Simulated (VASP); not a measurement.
Input:

```xyz
4
Lattice="2.1336 -5.9489 0.0000 2.1336 5.9489 0.0000 0.0000 0.0000 4.2411" Properties=species:S:1:pos:R:3 pbc="T T T"
Sn     2.1336    -4.4515     1.0603
Sn     2.1336     4.4515     3.1808
Se     2.1336    -1.7450     1.0603
Se     2.1336     1.7450     3.1808
```

Level of theory: SCAN meta-GGA, VASP's PBE PAW potentials (set 64) (plane waves; VASP). Settings: 400 eV cut-off, 6×6×6 Γ-centred mesh, tetrahedra with Blöchl corrections, potentials Sn_d Se.

Unless said otherwise, spin-orbit coupling is left out, though it shifts the bands of the heavy elements here.

### Question
What does the run give for the energy per atom (σ→0), band gap (over mesh and band path) with the smallest direct gap where there is one?

### Answer

```
Quantity                                                        Result
---------------------------------------------  -----------------------
band gap (over mesh and band path)                             0.41 eV
smallest direct gap (over mesh and band path)                  0.58 eV
energy per atom (σ→0)                          -2736.3 kJ/mol of atoms
```

Total energies compare only between runs with the same potentials, cut-off and functional.

The structure comes from a measured SnSe entry (Cmcm) of the Crystallography Open Database, whose conditions weren't checked. It was relaxed first.
